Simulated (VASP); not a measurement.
A cell of Rh (fcc) near equilibrium:

```xyz
1
Lattice="0.0000 1.9115 1.9115 1.9115 0.0000 1.9115 1.9115 1.9115 0.0000" Properties=species:S:1:pos:R:3 pbc="T T T"
Rh     0.0000     0.0000     0.0000
```

Calculation: PBE GGA, VASP's PBE PAW potentials (set 64) (plane waves; VASP 6.6.1).

| run | ΔE (meV/atom) | σxx | σyy | σzz | largest shear component, with its sign (GPa) | largest force (eV/Å) |
|---|---|---|---|---|---|---|
| as it is | 0.0 | 1.49 | 1.49 | 1.49 | 0.00 | 0.000 |
| after one change | 3.2 | 3.44 | 5.81 | 3.44 | 0.00 | 0.000 |
Stress is in GPa, positive when the cell is compressed.

Problem. Name the change that produced these shifts.
A) uniaxial strain of -1.5 % along x
B) isotropic strain of -0.5 %
C) uniaxial strain of -1.0 % along y
D) isotropic strain of +1.0 %

Solution. C, uniaxial strain of -1.0 % along y

The compound is Rh in the fcc structure.
